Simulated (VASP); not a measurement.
Given:

```
Mg2Ge
1.0
    0.00000     3.11815     3.11815
    3.11815     0.00000     3.11815
    3.11815     3.11815     0.00000
Mg Ge
2 1
Direct
  0.25000   0.25000   0.25000
  0.75000   0.75000   0.75000
  0.00000   0.00000   0.00000
```

Level of theory: AM05 GGA, VASP's PBE PAW potentials (set 64) (plane waves; VASP 6.6.1). Run with 520 eV cut-off, 6×6×6 Γ-centred mesh, Gaussian smearing of 0.050 eV, potentials Mg Ge_d.

**Question.** Give the stress tensor in GPa (positive for a compressed cell).

**Answer.** 
```
3.63  0.00  0.00
0.00  3.63  0.00
0.00  0.00  3.63
```
The pressure is its mean diagonal, 3.63 GPa.

The compound is Mg2Ge in the antifluorite structure. This cell is one point of a volume scan, at 0.94 of the reference volume.
